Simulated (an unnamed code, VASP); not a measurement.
# Si6B2O15 (amorphous 86SiO2-14B2O3 (mol %)) in two plane-wave programs, part 2 of 2

One calculation is typed for both programs; each brings its own data sets. How far apart do they land? Of the first pair: The structure shown is the start of the unnamed-code relaxation below; VASP solves that cell, so the two are compared at the walk's first step.

VASP 6.6.1 and the unnamed code.

So far. Step 3 (VASP: single point, PBE, start cell, pair 1): The run ends at a pressure of -2.42 GPa, with forces up to 3.4 eV/Å.

### 6. VASP: single point, PBE, relaxed cell, pair 2

Level of this step: PBE; plane waves and PAW (Si, B, O) (VASP).

The same cell, functional, mesh and smearing now go to VASP, with its own data sets.

The input, INCAR:

```
SYSTEM = Si6B2O15
PREC = Accurate
ENCUT = 600
EDIFF = 1E-06
NELM = 120
ISMEAR = -1
SIGMA = 0.025
LREAL = Auto
ALGO = Normal
GGA = PE
NBANDS = 304
LORBIT = 11
LWAVE = .FALSE.
LCHARG = .FALSE.
ISIF = 2
LASPH = .TRUE.
GGA_COMPAT = .FALSE.
EFERMI = MIDGAP
NCORE = 2
```

The input, POSCAR:

```
Si6B2O15
1.0
   10.6879620000      0.1284670000     -0.3980850000
    0.1284670000     10.9814470000     -0.2863970000
   -0.3980850000     -0.2863970000     10.8756370000
Si B O
24 8 60
Direct
    0.4417300000      0.7777400000      0.9030200000
    0.9922800000      0.0502700000      0.9529900000
    0.5195400000      0.7860400000      0.2891700000
    0.7696600000      0.4535600000      0.9377000000
    0.2134000000      0.4403000000      0.1733500000
    0.2287500000      0.3064500000      0.4232100000
    0.0849900000      0.7125600000      0.7205000000
    0.1764000000      0.0287500000      0.3882500000
    0.4336600000      0.2147600000      0.6041700000
    0.9782200000      0.4004400000      0.5164300000
    0.9470500000      0.5141800000      0.2581000000
    0.1537400000      0.2571400000      0.9340200000
    0.7035500000      0.6159500000      0.1592600000
    0.9202000000      0.9406900000      0.3492900000
    0.8992600000      0.6898800000      0.4806100000
    0.4540700000      0.0378500000      0.3809300000
    0.1672700000      0.8352100000      0.9536000000
    0.4857600000      0.5942400000      0.6777900000
    0.8202000000      0.1557100000      0.5146800000
    0.5892200000      0.0164400000      0.9102600000
    0.0125900000      0.4645600000      0.7890700000
    0.3271000000      0.6798000000      0.1065900000
    0.2692900000      0.8962900000      0.6191800000
    0.7825900000      0.0498200000      0.1272300000
    0.8079800000      0.0708400000      0.7633900000
    0.3425500000      0.1078900000      0.8010500000
    0.5755400000      0.3769800000      0.7440200000
    0.8330400000      0.3028700000      0.1477200000
    0.4193800000      0.7183700000      0.4972400000
    0.6032700000      0.2148500000      0.3473600000
[... 56 atom lines left out ...]
    0.0948400000      0.3446900000      0.8235200000
    0.2532300000      0.3615600000      0.2920400000
    0.0327600000      0.1910400000      0.9872400000
    0.9391600000      0.4488500000      0.6499900000
    0.6489100000      0.4792700000      0.4538100000
    0.3107900000      0.0047000000      0.3289700000
```

The input, KPOINTS:

```
Automatic mesh
0
Gamma
1 1 1
0 0 0
```

PAW data sets: Si, B and O (PBE family, release 64).

Started as:

```console
$ mpirun -np 8 vasp_gam
```

Output:

```text
[... set-up lines as in an earlier step ...]
 entering main loop
       N       E                     dE             d eps       ncg     rms          rms(c)
DAV:   1     0.481654815927E+04    0.48165E+04   -0.30527E+05   608   0.172E+03
DAV:   2    -0.370979195664E+03   -0.51875E+04   -0.50219E+04   752   0.399E+02
DAV:   3    -0.802396232965E+03   -0.43142E+03   -0.42866E+03   712   0.122E+02
DAV:   4    -0.811860221349E+03   -0.94640E+01   -0.94217E+01   736   0.193E+01
[...]
DAV:  19    -0.721359880983E+03    0.10649E-05   -0.66435E-06   728   0.730E-03    0.857E-03
DAV:  20    -0.721359879244E+03    0.17393E-05   -0.35481E-06   552   0.446E-03    0.471E-03
DAV:  21    -0.721359878840E+03    0.40422E-06   -0.10132E-06   472   0.272E-03
   1 F= -.72135988E+03 E0= -.72135988E+03  d E =0.000000E+00
```

From OUTCAR (step 6):

```text
  Total       -0.9249327     -0.7817272     -0.8626002      0.1815979     -0.1897841     -0.2791822
  in kB       -1.1634668     -0.9833296     -1.0850592      0.2284309     -0.2387282     -0.3511815
  external PRESSURE =      -1.0772852 kB  Pullay stress =       0.0000000 kB

 POSITION                                       TOTAL-FORCE (eV/Angst)
 -----------------------------------------------------------------------------------
      4.46163      8.33884      9.42233         0.029988      0.011742     -0.039902
     10.23254      0.40658      9.95496         0.019631     -0.034836      0.004019
      5.53869      8.61578      2.71297         0.056927      0.021367     -0.022946
      7.91108      4.81107      9.76180        -0.013486     -0.011240     -0.051208
      2.26837      4.81290      1.67424         0.027212      0.000852      0.008706
      2.31577      3.27345      4.42385         0.015533      0.039950     -0.021837
      0.71309      7.62951      7.59799        -0.012160     -0.018545     -0.023491
      1.73449      0.22718      4.14401        -0.037542      0.002002     -0.035359
      4.42202      2.24105      6.33659         0.031618      0.025082     -0.040886
     10.30104      4.37518      5.11241        -0.010251      0.010960     -0.031119
     10.08534      5.69419      2.28274         0.029477      0.031098      0.021179
      1.30438      2.57602     10.02322         0.008668      0.028067      0.009819
[...]
6.33705      2.33738      3.47608         0.041361      0.016760     -0.012952
[...]
-----------------------------------------------------------------------------------
    total drift:                               -0.005875      0.001848     -0.006789

  FREE ENERGIE OF THE ION-ELECTRON SYSTEM (eV)
  ---------------------------------------------------
  free  energy   TOTEN  =      -721.3598788398 eV

  energy  without entropy=     -721.3598788398  energy(sigma->0) =     -721.35987884

[... 1 part as in an earlier step ...]

[... 2 further parts left out ...]
[key lines of the parts left out:]
E-fermi :   2.8325
```

The run ends at a pressure of -0.11 GPa, with forces up to 0.076 eV/Å.

### 7. Side by side

What differs besides the data sets and the points named for the pairs above, as far as they apply: the cutoff is 420 eV in the unnamed code and 600 eV in VASP (PREC = Accurate, projectors in real space). Total energies have different zeros and are not compared.

Both answers:

```
              quantity  unnamed  VASP  difference
        pressure (GPa)   -0.01  -0.11       +0.10
gap on the k mesh (eV)   3.852  3.832      +0.020
```

The largest component of a force difference here is 63 meV/Å. A gap on the mesh is an upper bound, since the band edges may lie between its points.

### 8. Summary of results

| Item | Value |
| --- | --- |
| r.m.s. force difference (single point, PBE, start cell, pair 1) | 2.9 % of the r.m.s. force |
| r.m.s. force difference (single point, PBE, relaxed cell, pair 2) | 19 meV/Å |

What this shows: The r.m.s. force difference is 19 meV/Å (single point, PBE, relaxed cell, pair 2), beyond the 12 meV/Å picked in this series as the mark of a large difference. What causes the difference of the single point, PBE, relaxed cell, pair 2 pair stays open here. How closely two codes agree says nothing of how well the functional describes the real material.

[Lines on the potential files, build, host, timing and source positions are cut from VASP's logs without a mark.]

[Logs are printed without paths, hosts, clocks, repeated set-up lines and the standing remarks that a program may print on its own settings, such as how far it seeks lower states.]

[Hosts, paths, dates, database ids (printed as entryN), source tags and the programs' standing remarks are cut or masked in the printed files.]

[VASP runs that did not converge can be left out without a line of their own.]
